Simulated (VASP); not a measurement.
Write the native input for VASP 6.6.1 that does the following.

* Task: single point
* Functional: PBE
* Potentials or basis: VASP PAW PBE potentials, release 64 (Te, Pd)
* Cutoff: 520 eV
* k mesh: 2 × 4 × 3
* Occupations: fermi-dirac, width 0.1 eV
* Spin: no spin polarisation
* Dipole correction: no
* Further INCAR settings: ALGO = Normal; EDIFF = 1e-07; NBANDS = 42

The structure of TePd (a cell with a defect) lies in POSCAR:

```
TePd
1.0
    6.4362460000      3.5849820000      0.1769210000
   -2.1163360000      3.5346140000      0.0197830000
    0.1073280000      0.0931710000      5.6432670000
Te Pd
4 4
Direct
    0.9684640923      0.0474008246      0.0189226620
    0.2093054183      0.4828534338      0.2876038271
    0.6375420049      0.9990536921      0.2506812369
    0.7849638354      0.4874689527      0.7332452664
    0.5034034239      0.5041273779      0.9513700505
    0.0823085920      0.9707863500      0.4343857583
    0.4961364961      0.4939033091      0.4919668245
    0.3252474157      0.9994468609      0.7614601338
```

The cell was built by a generator and needn't be a form met in nature.

One way to write it, as run:

INCAR

```
PREC = Accurate
ENCUT = 520
EDIFF = 1E-7
ISMEAR = -1
SIGMA = 0.1
LREAL = False
LASPH = True
NELM = 100
ALGO = Normal
ISIF = 2
LWAVE = False
LCHARG = False
GGA = PE
NBANDS = 42
```

KPOINTS

```
Automatic mesh
0
Gamma
  2 4 3
```

Potentials or basis: VASP PAW PBE potentials, release 64 (Te, Pd).

Run with:

```bash
$ cat potpaw_PBE.64/Te/POTCAR potpaw_PBE.64/Pd/POTCAR > POTCAR
$ mpirun -np 1 vasp_std > vasp.out
```

It gave:

| Property | Result |
| --- | --- |
| Pressure | 16.8 GPa |
| Largest force | 4.058 eV/Å |
| Band gap on the k mesh | none (metal or under the smearing width) |

Caveat: the k mesh is coarse (spacing up to 0.43 Å⁻¹), so the values aren't converged; so large a pressure means that the cell lies far from this level's equilibrium, or that cutoff or potentials fall short.

Wall time 76 s on 1 thread of AMD EPYC 9R45 96-Core Processor (Zen 5) (shared host), peak memory 0.26 GiB.
